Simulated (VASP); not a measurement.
All values below come from LDA (Ceperley-Alder, Perdew-Zunger), VASP's LDA PAW potentials (set 64) (plane waves; VASP).

A VASP calculation is set up with these files.

**KPOINTS**
```
Automatic mesh
0
Gamma
7 7 7
0 0 0
```

### INCAR
```
SYSTEM=CsSnBr3
PREC=Accurate; ENCUT=400; LREAL=.FALSE.
LASPH=.TRUE.; NBANDS=78
EDIFF=1E-7; NELM=100; ALGO=Normal
LMAXMIX=4
ISMEAR=0; SIGMA=0.01
LWAVE=.FALSE.; LCHARG=.FALSE.; NEDOS=1001
LOPTICS=.TRUE.; CSHIFT=0.1
```

### POSCAR
```
CsSnBr3
1.0
  5.6574964541   0.0000000000   0.0000000000
  0.0000000000   5.6574964541   0.0000000000
  0.0000000000   0.0000000000   5.6574964541
Cs Sn Br
1 1 3
Cartesian
  0.0000000000   0.0000000000   0.0000000000
  2.8287482271   2.8287482271   2.8287482271
  2.8287482271   0.0000000000   2.8287482271
  0.0000000000   2.8287482271   2.8287482271
  2.8287482271   2.8287482271   0.0000000000
```

POTCAR, in this order: Cs_sv Sn_d Br (LDA.64 set). Program: vasp_std.

The resulting files:

OSZICAR:
```
       N       E                     dE             d eps       ncg     rms          rms(c)
DAV:   1     0.351303982648E+03    0.35130E+03   -0.13311E+04  3464   0.461E+02
DAV:   2     0.382903286245E+02   -0.31301E+03   -0.27655E+03  3488   0.181E+02
DAV:   3    -0.162814883968E+02   -0.54572E+02   -0.53156E+02  3662   0.597E+01
DAV:   4    -0.182295029927E+02   -0.19480E+01   -0.19447E+01  3698   0.123E+01
DAV:   5    -0.182585103542E+02   -0.29007E-01   -0.29004E-01  4016   0.152E+00    0.628E+00
DAV:   6    -0.179319611204E+02    0.32655E+00   -0.12632E-01  4688   0.156E+00    0.356E+00
DAV:   7    -0.178947673062E+02    0.37194E-01   -0.10553E-01  4408   0.830E-01    0.109E+00
DAV:   8    -0.178918476664E+02    0.29196E-02   -0.19044E-02  4364   0.479E-01    0.182E-01
DAV:   9    -0.178912666685E+02    0.58100E-03   -0.13287E-03  4248   0.165E-01    0.817E-02
DAV:  10    -0.178912509643E+02    0.15704E-04   -0.24809E-04  4452   0.610E-02    0.492E-02
DAV:  11    -0.178912294714E+02    0.21493E-04   -0.33136E-05  4136   0.211E-02    0.113E-02
DAV:  12    -0.178912288277E+02    0.64368E-06   -0.66209E-06  3642   0.525E-03    0.289E-03
DAV:  13    -0.178912287972E+02    0.30431E-07   -0.26302E-07  3824   0.151E-03
   1 F= -.17891229E+02 E0= -.17891229E+02  d E =-.138353E-13
 imaginary and real dielectric function
```

OUTCAR:
```
------------------------ aborting loop because EDIFF is reached ----------------------------------------
  FORCE on cell =-STRESS in cart. coord.  units (eV):
  Direction    XX          YY          ZZ          XY          YZ          ZX
  --------------------------------------------------------------------------------------
  Total        0.0452942      0.0452942      0.0452942      0.0000000     -0.0000000      0.0000000
  in kB        0.4007565      0.4007565      0.4007565      0.0000000     -0.0000000      0.0000000
  external PRESSURE =       0.4007565 kB  Pullay stress =       0.0000000 kB
  volume of cell :      181.08
      direct lattice vectors                 reciprocal lattice vectors
     5.657496454  0.000000000  0.000000000     0.176756629  0.000000000  0.000000000
     0.000000000  5.657496454  0.000000000     0.000000000  0.176756629  0.000000000
     0.000000000  0.000000000  5.657496454     0.000000000  0.000000000  0.176756629
  FREE ENERGIE OF THE ION-ELECTRON SYSTEM (eV)
  ---------------------------------------------------
  free  energy   TOTEN  =       -17.8912287972 eV

  energy  without entropy=      -17.8912287972  energy(sigma->0) =      -17.89122880

 plasma frequency squared (from intraband transitions) (eV^2)
  --------------------------------------------------------------------------------------
       0.000      -0.000      -0.000
      -0.000       0.000      -0.000
       0.000       0.000       0.000

 plasma frequency squared (from interband transitions, int dw w eps(2)(w)) (eV^2)
  --------------------------------------------------------------------------------------
     260.236       0.000       0.000      -0.000       0.000      -0.000
       0.000       0.000     260.236       0.000       0.000       0.000
       0.000       0.000       0.000      -0.000     260.236       0.000
```
(Selected blocks of OUTCAR.)

The dielectric response may not be converged in the k-mesh; for small gaps it tends to come out too large.

The structure comes from a computed database's CsSnBr3 entry (Pm-3m); how it stands against other phases isn't given here. It was relaxed first, which changed the volume by -9 %.
